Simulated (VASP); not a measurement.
Set up this calculation in VASP 6.6.1, as the native input.

```yaml
Task: single point
Functional: PBE
Dispersion: TS
Potentials_or_basis: VASP PAW PBE potentials, release 64 (Ni, C)
Cutoff: 520 eV
k_mesh: 12 × 12 × 1
Occupations: fermi-dirac, width 0.05 eV
Spin: collinear spin, ferromagnetic start
Starting_moments: "[1.0, 1.0, 1.0, 1.0, 1.0, 0.0, 0.0] μB"
Further_INCAR_settings: ALGO = Normal; EDIFF = 1e-07; NBANDS = 42
```

The structure of Ni5C2 lies in POSCAR:

```
Ni5C2
1.0
    2.4920000000      0.0000000000      0.0000000000
   -1.2460000000      2.1581353062      0.0000000000
    0.0000000000      0.0000000000     23.1860000000
Ni C
5 2
Direct
    0.0000000000      0.0000000000      0.2803415854
    0.3333333333      0.6666666667      0.3680669369
    0.6666666667      0.3333333333      0.4557922884
    0.0000000000      0.0000000000      0.5435176400
    0.3333333333      0.6666666667      0.6312429915
    0.3333333333      0.6666666667      0.7196584146
    0.6666666667      0.3333333333      0.7196584146
```

The cell was built by a generator and needn't be a form met in nature.

These files were run (other wordings do the same):

INCAR

```
  ALGO = Normal
  EDIFF = 1E-7
  ENCUT = 520
  GGA = PE
  ISIF = 2
  ISMEAR = -1
  ISPIN = 2
  IVDW = 2
  LASPH = True
  LCHARG = True
  LELF = True
  LMAXMIX = 4
  LORBIT = 11
  LREAL = False
  LVACPOTAV = True
  LVHAR = True
  LWAVE = False
  MAGMOM = 1 1 1 1 1 0 0
  NBANDS = 42
  NELM = 100
  PREC = Accurate
  SIGMA = 0.05
```

KPOINTS

```
k-points
0
Gamma
  12 12 1
```

Potentials or basis: VASP PAW PBE potentials, release 64 (Ni, C).

The run is started by

```console
$ cat potpaw_PBE.64/Ni/POTCAR potpaw_PBE.64/C/POTCAR > POTCAR
$ mpirun -np 1 vasp_std > vasp.out
```

It gave:

```yaml
Largest_force: 0.680 eV/Å
Band_gap_on_the_k_mesh: none (metal or under the smearing width)
Net_moment: 3.13 μB per cell
Site_moments: Ni +0.69, +0.70, +0.66, +0.62, +0.51; C -0.02, +0.04 μB
Valence_electrons_inside_the_program's_atomic_spheres: Ni 9.17, 9.29, 9.30, 9.36; C 2.65, 2.61
Hirshfeld_charges: Ni -0.01, +0.00, -0.00, +0.05; C -0.04, -0.01 e
Dispersion_energy_per_atom: -0.558 eV
```

Caveat: atom-pairwise D2, TS and ULG terms overbind metals.

Wall time 9 min on 1 thread of Intel(R) Xeon(R) Platinum 8488C (Sapphire Rapids), on a shared host, peak memory 0.36 GiB.
